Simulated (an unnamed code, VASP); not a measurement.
Given: the input of a run of VASP 6.6.1 on EuMo.

The input INCAR:

```
PREC = Accurate
ENCUT = 520
EDIFF = 1E-6
ISMEAR = -1
SIGMA = 0.05
LREAL = F
LASPH = T
NELM = 150
ALGO = Normal
ISIF = 2
LWAVE = F
LCHARG = F
ISPIN = 2
MAGMOM = 7 -1
LORBIT = 11
LMAXMIX = 6
METAGGA = R2SCAN
LMIXTAU = T
NBANDS = 26
```

KPOINTS

```
regular mesh
0
Gamma
  6 6 6
```

Contents of POSCAR:

```
EuMo
1.0
    3.5314500000      0.0000000000      0.0000000000
    0.0000000000      3.5314500000      0.0000000000
    0.0000000000      0.0000000000      3.5314500000
Eu Mo
1 1
Direct
    0.5000000000      0.5000000000      0.5000000000
    0.0000000000      0.0000000000      0.0000000000
```

Potentials or basis: VASP PAW PBE potentials, release 64 (Eu, Mo_sv).

The run is started by

```bash
$ cat potpaw_PBE.64/Eu/POTCAR potpaw_PBE.64/Mo_sv/POTCAR > POTCAR
$ mpirun -np 1 vasp_std > vasp.out
```

Question: Translate it to the unnamed code. Potentials there: unnamed-code PAW.

Answer: As run (the cutoff follows the program's own potentials):

Contents of input.yaml:

```yaml
crystal:
  lattice:
    - [3.53145, 0.0, 0.0]
    - [0.0, 3.53145, 0.0]
    - [0.0, 0.0, 3.53145]
  atoms:
    - { symbol: Eu, position: [0.5, 0.5, 0.5], spin: 8.5 }
    - { symbol: Mo, position: [0.0, 0.0, 0.0], spin: -2.5 }
hamiltonian:
  xc: r2scan
  pseudopotentials: { kind: paw }
magnetization:
  spin_polarized: true
kpoints:
  mp_grid: { grid: [6, 6, 6] }
scf:
  occupations: { method: fermi_dirac, width: 0.05 }
output:
  forces: true
  stress: true
  eigenvalues: true
```

Potentials or basis: unnamed-code PAW.

Run with:

```console
$ dft run input.yaml --threads 2 --pin off --max-ram 5632MiB --backend cpu --events-out ev --progress --plain --runs-dir out
```

Both were run:

|  | VASP | unnamed code | unnamed code less VASP |
| --- | --- | --- | --- |
| gap on the k mesh at the Fermi level (eV) | none | none | - |
| pressure (GPa) | 6.1 | 6.0 | -0.06 |
| net moment per atom (μB) | 2.05 | 2.05 | +0.001 |
| size of the moment on the site where the two differ most (μB) | 6.26 | 6.49 | +0.233 |

Site moments also hang on the region over which each program counts them. A gap of «none» marks a metal or a gap that the smearing closes.

Caveats: spin-orbit coupling is left out, which moves the levels of the heavy elements; without U or exact exchange the f levels are misplaced, which can close gaps and shift moments and volumes; the PAW data sets were made with another functional, which shifts forces and pressure a little (VASP); the magnetic or orbital state may not be the lowest (unnamed code); the PAW data sets come from PBE, with cores solved anew for the run's functional, which leaves a small shift of forces and pressure (unnamed code). The state reached can hang on the start; a lower one may exist.

Time and hardware:

|  | VASP | unnamed code |
| --- | --- | --- |
| wall time | not given | 7.6 s |
| run on | 1 core | 2 threads |
| processor | Intel Xeon Platinum 8259CL (Skylake/Cascade Lake) | Arm Neoverse V2 |
| launch command | `mpirun -np 1 vasp_std > vasp.out` | `dft run input.yaml --threads 2 --pin off --max-ram 5632MiB --backend cpu --events-out ev --progress --plain --runs-dir out` |

Each run was timed once on a host shared with other jobs, which can slow it. A time includes anything else that the run computed. The unnamed code was a development build. These times show the scale of the cost.
